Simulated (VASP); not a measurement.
# SnAu (P6_3/mmc) in VASP: single point with r2SCAN

Aim: the single point of SnAu with r2SCAN.

Everything below comes from runs of VASP 6.6.1. Logs are shortened: lines on timing, memory, paths and dates and some standing lists are left out, and cuts for length are marked.

**1. The cell of the first run**

The structure is hexagonal, space group P6_3/mmc (No. 194). The conventional cell has a = 4.355 Å, b = 4.355 Å, c = 5.607 Å, α = 90.00°, β = 90.00°, γ = 120.00°. Within 3.7 Å of Au (site symmetry -3m) lie 2 Au at 2.80 Å and 6 Sn at 2.88 Å. Sn (site symmetry -6m2) has 6 Au at 2.88 Å and 6 Sn at 3.77 Å within 3.8 Å.

**2. Single point, r2SCAN**

POSCAR

```
SnAu
1.0
    4.3554198948      0.0000000000      0.0000000000
   -2.1777099474      3.7719042731      0.0000000000
    0.0000000000      0.0000000000      5.6065432245
Au Sn
2 2
Direct
    0.0000000000      0.0000000000      0.0000000000
    0.0000000000      0.0000000000      0.5000000000
    0.3333333333      0.6666666667      0.2500000000
    0.6666666667      0.3333333333      0.7500000000
```

INCAR.step1

```
SYSTEM = SnAu
PREC = Accurate
ENCUT = 550
ISMEAR = 0
SIGMA = 0.1
LREAL = .FALSE.
LASPH = .TRUE.
NELM = 120
NBANDS = 33
GGA = PE
ALGO = Normal
EDIFF = 1E-5
LWAVE = .TRUE.
LCHARG = .FALSE.
GGA_COMPAT = .FALSE.
```

INCAR.step2

```
SYSTEM = SnAu
PREC = Accurate
ENCUT = 550
EDIFF = 1E-6
ISMEAR = 0
SIGMA = 0.1
LREAL = .FALSE.
LASPH = .TRUE.
NELM = 120
ALGO = Normal
ISIF = 2
LWAVE = .FALSE.
LCHARG = .FALSE.
METAGGA = R2SCAN
LMIXTAU = .TRUE.
NBANDS = 33
ISTART = 1
GGA_COMPAT = .FALSE.
```

KPOINTS

```
Automatic mesh
0
G
  12 12 8
  0 0 0
```

Potentials or basis: VASP PAW PBE potentials, release 64 (Au, Sn_d).

Command:

```
cat potpaw_PBE.64/Au/POTCAR potpaw_PBE.64/Sn_d/POTCAR > POTCAR
cp INCAR.step1 INCAR
mpirun -np 1 vasp_std > vasp.out
cp INCAR.step2 INCAR
mpirun -np 1 vasp_std > vasp.out
```

OUTCAR:

```text
SYSTEM = SnAu
   PREC = Accurate
   ENCUT = 550
   EDIFF = 1E-6
   ISMEAR = 0
   LREAL = .FALSE.
   LASPH = .TRUE.
   NELM = 120
   ISIF = 2
   METAGGA = R2SCAN
   ISTART = 1

 ion  position               nearest neighbor table
   1  0.000  0.000  0.000-   2 2.80   2 2.80   4 2.88   3 2.88   4 2.88   3 2.88   4 2.88   3 2.88

   2  0.000  0.000  0.500-   1 2.80   1 2.80   4 2.88   3 2.88   4 2.88   3 2.88   4 2.88   3 2.88

   3  0.333  0.667  0.250-   1 2.88   2 2.88   1 2.88   2 2.88   1 2.88   2 2.88
   4  0.667  0.333  0.750-   1 2.88   2 2.88   1 2.88   2 2.88   1 2.88   2 2.88

  LATTYP: Found a hexagonal cell.
 ALAT       =     4.3554198948
 C/A-ratio  =     1.2872566503

  Lattice vectors:

 A1 = (   4.3554198948,   0.0000000000,   0.0000000000)
 A2 = (  -2.1777099474,   3.7719042731,   0.0000000000)
 A3 = (   0.0000000000,   0.0000000000,   5.6065432245)

Analysis of symmetry for initial positions (statically):
=====================================================================
 Subroutine PRICEL returns:
 Original cell was already a primitive cell.

 Routine SETGRP: Setting up the symmetry group for a
 hexagonal supercell.

 Subroutine GETGRP returns: Found 24 space group operations
 (whereof 12 operations were pure point group operations)
 out of a pool of 24 trial point group operations.

The static configuration has the point symmetry D_3d.
 The point group associated with its full space group is D_6h.

Analysis of symmetry for dynamics (positions and initial velocities):
=====================================================================
 Subroutine PRICEL returns:
 Original cell was already a primitive cell.

 Routine SETGRP: Setting up the symmetry group for a
 hexagonal supercell.

 Subroutine GETGRP returns: Found 24 space group operations
 (whereof 12 operations were pure point group operations)
 out of a pool of 24 trial point group operations.

The dynamic configuration has the point symmetry D_3d.
 The point group associated with its full space group is D_6h.

 Subroutine INISYM returns: Found 24 space group operations
 (whereof 12 operations are pure point group operations),
 and found     1 'primitive' translations

----------------------------------------------------------------------------------------

                                     Primitive cell

  volume of cell :      92.1056

  direct lattice vectors                    reciprocal lattice vectors
     4.355419895  0.000000000  0.000000000     0.229598988  0.132559038  0.000000000
    -2.177709947  3.771904273  0.000000000     0.000000000  0.265118075  0.000000000
     0.000000000  0.000000000  5.606543225     0.000000000  0.000000000  0.178363023

  length of vectors
     4.355419895  4.355419895  5.606543225     0.265118075  0.265118075  0.178363023

  position of ions in fractional coordinates (direct lattice)
     0.000000000  0.000000000  0.000000000
     0.000000000  0.000000000  0.500000000
     0.333333333  0.666666667  0.250000000
     0.666666667  0.333333333  0.750000000

  ion indices of the primitive-cell ions
   primitive index   ion index
                 1           1
                 2           2
                 3           3
                 4           4

----------------------------------------------------------------------------------------

 KPOINTS: Automatic mesh

Automatic generation of k-mesh.
 Grid dimensions read from file:
 generate k-points for:   12   12    8

 Generating k-lattice:

  Cartesian coordinates                     Fractional coordinates (reciprocal lattice)
     0.019133249  0.011046586  0.000000000     0.083333333  0.000000000  0.000000000
     0.000000000  0.022093173  0.000000000     0.000000000  0.083333333  0.000000000
     0.000000000  0.000000000  0.022295378     0.000000000  0.000000000  0.125000000

  Length of vectors
     0.022093173  0.022093173  0.022295378

  Shift w.r.t. Gamma in fractional coordinates (k-lattice)
     0.000000000  0.000000000  0.000000000

 Subroutine IBZKPT returns following result:
 ===========================================

 Found     95 irreducible k-points:

 Following reciprocal coordinates:
            Coordinates               Weight
  0.000000  0.000000  0.000000      1.000000
  0.083333  0.000000  0.000000      6.000000
  0.166667  0.000000  0.000000      6.000000
  0.250000  0.000000  0.000000      6.000000
  0.333333  0.000000  0.000000      6.000000
  0.416667 -0.000000  0.000000      6.000000
[... 16 lines left out ...]
  0.250000  0.000000  0.125000     12.000000
  0.333333  0.000000  0.125000     12.000000
 [... further k-points ...]
   k-points           NKPTS =     95   k-points in BZ     NKDIM =     95   number of bands    NBANDS=     33
   number of dos      NEDOS =    301   number of ions     NIONS =      4
   total plane-waves  NPLWV =  62208
   dimension x,y,z NGX =    36 NGY =   36 NGZ =   48
   dimension x,y,z NGXF=    72 NGYF=   72 NGZF=   96
   ions per type =               2   2
   NGX,Y,Z   is equivalent  to a cutoff of  13.74, 13.74, 14.23 a.u.
   NGXF,Y,Z  is equivalent  to a cutoff of  27.48, 27.48, 28.47 a.u.
 SYSTEM =  SnAu
   PREC   = accura    normal or accurate (medium, high low for compatibility)
   ISTART =      1    job   : 0-new  1-cont  2-samecut
   ICHARG =      0    charge: 1-file 2-atom 10-const
   ISPIN  =      1    spin polarized calculation?
   LNONCOLLINEAR =      F non collinear calculations
   LSORBIT =      F    spin-orbit coupling
   LASPH  =      T    aspherical Exc in radial PAW
   ENCUT  =  550.0 eV  40.42 Ry    6.36 a.u.   8.33  8.33 10.72*2*pi/ulx,y,z
   NELM   =    120;   NELMIN=  2; NELMDL=  0     # of ELM steps
   EDIFF  = 0.1E-05   stopping-criterion for ELM
   LREAL  =      F    real-space projection
   EDIFFG = 0.1E-04   stopping-criterion for IOM
   NSW    =      0    number of steps for IOM
   IBRION =     -1    ionic relax: 0-MD 1-quasi-New 2-CG
   NFREE  =      0    steps in history (QN), initial steepest desc. (CG)
   ISIF   =      2    stress and relaxation
   ISYM   =      2    0-nonsym 1-usesym 2-fastsym
   POTIM  = 0.5000    time-step for ionic-motion
   TEBEG  =    0.0;   TEEND  =   0.0 temperature during run
   PSTRESS=    0.0 pullay stress
   NELECT =      50.0000    total number of electrons
   NUPDOWN=      -1.0000    fix difference up-down
   EMIN   =  10.00;   EMAX   =-10.00  energy-range for DOS
   EFERMI =   0.00;   METHOD = LEGACY
   ISMEAR =     0;   SIGMA  =   0.10  broadening in eV -4-tet -1-fermi 0-gaus
   EFERMI_NEDOS =   21; number of points for ismear=-14 and -15
   IALGO  =     38    algorithm
   IMIX   =      4    mixing-type and parameters
     AMIX     =   0.40;   BMIX     =  1.00
     AMIX_MAG =   1.60;   BMIX_MAG =  1.00
  volume/ion in A,a.u.               =      23.03       155.39
  Fermi-wavevector in a.u.,A,eV,Ry     =   1.335476  2.523684 24.265952  1.783497
  Thomas-Fermi vector in A             =   2.464178
   LORBIT       =      0    0 simple, 1 ext, 2 COOP (PROOUT), +10 PAW based schemes
   METAGGA = R2SCAN    functional components
   LHFCALC =     F    Hartree Fock is set to
   AEXX    =    0.0000 exact exchange contribution
   IVDW    =     0    specifies the selected vdW correction
   LEPSILON=     F    determine dielectric tensor
   LRPA    =     F    only Hartree local field effects (RPA)
 non-spin polarized calculation
 Gauss-broadening in eV      SIGMA  =   0.10
  energy-cutoff  :      550.00
  volume of cell :       92.11
 maximum number of plane-waves:      2721
 NGX is ok and might be reduce to    36
   NGX = 17   NGY = 17   NGZ = 21

 number of electron      49.9999986 magnetization

 Free energy of the ion-electron system (eV)
  ---------------------------------------------------
  ext. energy  EPLUGINS =         0.00000000
  ---------------------------------------------------
  free energy    TOTEN  =      -151.22242492 eV

  energy without entropy =     -151.21591133  energy(sigma->0) =     -151.21916812

 E-fermi :   8.1757     XC(G=0): -11.8263

 val. band max:        8.1708946354   @ k =   0.0833   0.0000   0.0000
 cond. band min:       8.1784825846   @ k =   0.1667   0.0000   0.0000
 fundamental gap:      0.0075879492
 Fermi energy:         8.1756936921

 k-point     1 :       0.0000    0.0000    0.0000
  band No.  band energies     occupation
      1     -14.1708      2.00000
      2     -14.1708      2.00000
      3     -14.1492      2.00000
      4     -14.1492      2.00000
      5     -14.1432      2.00000
      6     -14.1432      2.00000
[... 25 lines left out ...]
     32      14.3982      0.00000
     33      15.7550      0.00000

 k-point     2 :       0.0833    0.0000    0.0000
  band No.  band energies     occupation
      1     -14.1707      2.00000
      2     -14.1694      2.00000
      3     -14.1494      2.00000
      4     -14.1482      2.00000
      5     -14.1446      2.00000
      6     -14.1424      2.00000
[... 25 lines left out ...]
     32      14.6151      0.00000
     33      14.6779      0.00000

 k-point     3 :       0.1667    0.0000    0.0000
  band No.  band energies     occupation
      1     -14.1705      2.00000
      2     -14.1661      2.00000
      3     -14.1512      2.00000
      4     -14.1463      2.00000
      5     -14.1454      2.00000
      6     -14.1402      2.00000
[... 25 lines left out ...]
     32      14.9695      0.00000
     33      15.1805      0.00000

 k-point     4 :       0.2500    0.0000    0.0000
  band No.  band energies     occupation
      1     -14.1702      2.00000
      2     -14.1633      2.00000
      3     -14.1563      2.00000
      4     -14.1447      2.00000
      5     -14.1415      2.00000
      6     -14.1373      2.00000
[... 673 lines left out ...]
     32      14.8196      0.00000
     33      15.3327      0.00000

 k-point    23 :       0.2500    0.0000    0.1250
  band No.  band energies     occupation
      1     -14.1690      2.00000
      2     -14.1647      2.00000
      3     -14.1536      2.00000
      4     -14.1460      2.00000
      5     -14.1424      2.00000
      6     -14.1363      2.00000
[... 25 lines left out ...]
     32      14.7819      0.00000
     33      15.6659      0.00000

 k-point    24 :       0.3333    0.0000    0.1250
  band No.  band energies     occupation
      1     -14.1685      2.00000
      2     -14.1658      2.00000
      3     -14.1576      2.00000
      4     -14.1434      2.00000
      5     -14.1386      2.00000
      6     -14.1335      2.00000
[... 25 lines left out ...]
     32      14.7216      0.00000
     33      16.3642      0.00000

 [... further k-points ...]

------------------------ aborting loop because EDIFF is reached ----------------------------------------

  FORCE on cell =-STRESS in cart. coord.  units (eV):
  Direction    XX          YY          ZZ          XY          YZ          ZX
  --------------------------------------------------------------------------------------
  -------------------------------------------------------------------------------------
  Total        0.0401378      0.0401378      0.0893706      0.0000000      0.0000000      0.0000000
  in kB        0.6981976      0.6981976      1.5546028      0.0000000      0.0000000      0.0000000
  external PRESSURE =       0.9836660 kB  Pullay stress =       0.0000000 kB

 VOLUME and BASIS-vectors are now :
 -----------------------------------------------------------------------------
  energy-cutoff  :      550.00
  volume of cell :       92.11
      direct lattice vectors                 reciprocal lattice vectors
     4.355419895  0.000000000  0.000000000     0.229598988  0.132559038  0.000000000
    -2.177709947  3.771904273  0.000000000     0.000000000  0.265118075  0.000000000
     0.000000000  0.000000000  5.606543225     0.000000000  0.000000000  0.178363023

 POSITION                                       TOTAL-FORCE (eV/Angst)
 -----------------------------------------------------------------------------------
      0.00000      0.00000      0.00000        -0.000000      0.000000     -0.000000
      0.00000      0.00000      2.80327        -0.000000      0.000000     -0.000000
     -0.00000      2.51460      1.40164        -0.000000     -0.000000      0.000000
      2.17771      1.25730      4.20491         0.000000      0.000000      0.000000
 -----------------------------------------------------------------------------------
    total drift:                               -0.000000      0.000000     -0.000000

  FREE ENERGIE OF THE ION-ELECTRON SYSTEM (eV)
  ---------------------------------------------------
  free  energy   TOTEN  =      -151.2224249186 eV

  energy  without entropy=     -151.2159113262  energy(sigma->0) =     -151.21916812
```

Run time: 8.2 min. Hardware: 1 thread of Intel Xeon Platinum 8488C (Sapphire Rapids), shared host; peak memory 0.44 GiB.

Results:

| Property | Result |
| --- | --- |
| Free energy | -151.2224 eV |
| Pressure | 0.1 GPa |
| Band gap on the k mesh | zero (bands 25 and 26 overlap by 4.95 eV) |

Stress tensor (GPa, compression positive):
```
0.07 0.00 0.00
0.00 0.07 0.00
0.00 0.00 0.16
```

Levels at points of the mesh, in eV from the Fermi level:
| k point | band 23 | band 24 | band 25 | band 26 | band 27 | band 28 |
| --- | --- | --- | --- | --- | --- | --- |
| (0.00, 0.00, 0.00) | -1.09 | 0.91 | 0.91 | 3.15 | 3.22 | 3.42 |
| (0.50, 0.00, 0.00) | -2.15 | -1.89 | -1.89 | -1.20 | 0.65 | 3.90 |
| (0.00, 0.00, 0.50) | 0.10 | 0.10 | 2.61 | 2.61 | 2.61 | 2.61 |
| (0.50, 0.00, 0.50) | -4.05 | -4.05 | 0.57 | 0.57 | 1.75 | 1.75 |

Caveat: the PAW data sets were made with another functional, which shifts forces and pressure a little; spin-orbit coupling is left out, which moves the levels of the heavy elements.
